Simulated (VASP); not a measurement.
BaMg2P2 (space group P-3m1): the formation energy from VASP (plane waves, PAW) at several levels of theory. The references are the elements' solids at the same level; no temperature or zero-point terms are added.   They are bcc Ba, hcp Mg and black phosphorus. The layers of black phosphorus are weakly bound, and without a dispersion term their spacing and binding are less reliable, which carries over to the formation energy.

| level | formation energy (eV/atom) |
|---|---|
| PBEsol | -0.938 |
| r2SCAN | -1.110 |

The cell of the PBEsol run:

```yaml
crystal:
  lattice:
    - [4.35243, 0.00000, 0.00000]
    - [-2.17621, 3.76931, 0.00000]
    - [0.00000, 0.00000, 7.52257]
  atoms:
    - { symbol: Ba, position: [0.00000, 0.00000, 0.00000] }
    - { symbol: Mg, position: [0.66667, 0.33333, 0.37661] }
    - { symbol: Mg, position: [0.33333, 0.66667, 0.62339] }
    - { symbol: P, position: [0.66667, 0.33333, 0.72539] }
    - { symbol: P, position: [0.33333, 0.66667, 0.27461] }
```

Only levels that ran to the end are used. Left out are those held back, those with too coarse a band path, GW runs whose mesh misses a band edge, hybrids' fits of cells that aren't cubic and levels without matching references; a question may draw on a part of the rest.
